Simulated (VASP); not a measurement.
VASP runs on PW (a trial cell in the CrB structure, space group Cmcm) share one base input (PBE GGA, plane waves, VASP's PBE PAW potentials (set 64)) and change the settings named in each case.

INCAR:
```
! general
SYSTEM =PW
PREC   =Accurate
ENCUT  =400
LREAL  =.FALSE.
LASPH  =.TRUE.

! electronic loop
EDIFF  =1E-6
NELM   =100
ALGO   =Normal
LMAXMIX=6

! smearing
ISMEAR =0
SIGMA  =0.05

! functional
GGA    =PE

! ions
ISIF   =2

! output
LWAVE  =.FALSE.
LCHARG =.FALSE.
```

File POSCAR:
```
PW
1
    1.9171090000    -5.0660280000     0.0000000000
    1.9171090000     5.0660280000     0.0000000000
    0.0000000000     0.0000000000     3.7780850000
P W
2 2
Direct
  0.5640000000   0.4360000000   0.2500000000
  0.4360000000   0.5640000000   0.7500000000
  0.8547500000   0.1452500000   0.2500000000
  0.1452500000   0.8547500000   0.7500000000
```

File KPOINTS:
```
Automatic
0
Gamma
6 6 5
0 0 0
```

POTCAR, in this order: P W_sv (PBE.64 set). Program: vasp_std.

```json
[
 {"change": "base run", "E(σ→0) (eV/atom)": "-7.8714", "pressure (GPa)": "-28.14", "largest force (eV/Å)": "2.597", "−TS (eV)": "-0.0093"},
 {"change": "LDAU = .TRUE., LDAUJ = 0 0, LDAUL = -1 2, LDAUTYPE = 2, LDAUU = 0 1.0", "E(σ→0) (eV/atom)": "-7.3254", "pressure (GPa)": "-27.63", "largest force (eV/Å)": "2.602", "−TS (eV)": "-0.0085"},
 {"change": "LDAU = .TRUE., LDAUJ = 0 0, LDAUL = -1 2, LDAUTYPE = 2, LDAUU = 0 2.0", "E(σ→0) (eV/atom)": "-6.7831", "pressure (GPa)": "-27.12", "largest force (eV/Å)": "2.609", "−TS (eV)": "-0.0077"},
 {"change": "LDAU = .TRUE., LDAUJ = 0 0, LDAUL = -1 2, LDAUTYPE = 2, LDAUU = 0 3.0", "E(σ→0) (eV/atom)": "-6.2451", "pressure (GPa)": "-26.57", "largest force (eV/Å)": "2.623", "−TS (eV)": "-0.0066"},
 {"change": "LDAU = .TRUE., LDAUJ = 0 0, LDAUL = -1 2, LDAUTYPE = 2, LDAUU = 0 4.0", "E(σ→0) (eV/atom)": "-5.7124", "pressure (GPa)": "-25.97", "largest force (eV/Å)": "2.639", "−TS (eV)": "-0.0046"},
 {"change": "LDAU = .TRUE., LDAUJ = 0 0, LDAUL = -1 2, LDAUTYPE = 2, LDAUU = 0 5.0", "E(σ→0) (eV/atom)": "-5.1861", "pressure (GPa)": "-25.26", "largest force (eV/Å)": "2.644", "−TS (eV)": "-0.0048"},
 {"change": "LDAU = .TRUE., LDAUJ = 0 0, LDAUL = -1 2, LDAUTYPE = 2, LDAUU = 0 6.0", "E(σ→0) (eV/atom)": "-4.6707", "pressure (GPa)": "-23.86", "largest force (eV/Å)": "2.674", "−TS (eV)": "-0.0055"},
 {"change": "LDAU = .TRUE., LDAUJ = 0 0, LDAUL = -1 2, LDAUTYPE = 2, LDAUU = 0 8.0", "E(σ→0) (eV/atom)": "-3.6535", "pressure (GPa)": "-21.55", "largest force (eV/Å)": "2.434", "−TS (eV)": "-0.0073"},
 {"change": "LDAU = .TRUE., LDAUJ = 0 0, LDAUL = -1 2, LDAUTYPE = 2, LDAUU = 0 5.0, LMAXMIX = 2", "E(σ→0) (eV/atom)": "-5.1861", "pressure (GPa)": "-25.25", "largest force (eV/Å)": "2.645", "−TS (eV)": "-0.0048"}
]
```
 Energies of different potentials or functionals have different zeros. Unless said otherwise, spin-orbit coupling is left out, though it shifts the bands of the heavy elements here.

Left out are runs that ran out of time, are held back, or changed the cell or the kind of run, fixed moments of cells without a moment, rows past the twelfth, gaps on odd meshes, pressures of charged cells and columns that move by less than the noise.

The structure was generated: PW was put into the CrB type (Cmcm), which need not be its known phase. The cell was not relaxed at this level, forces remain on its atoms.
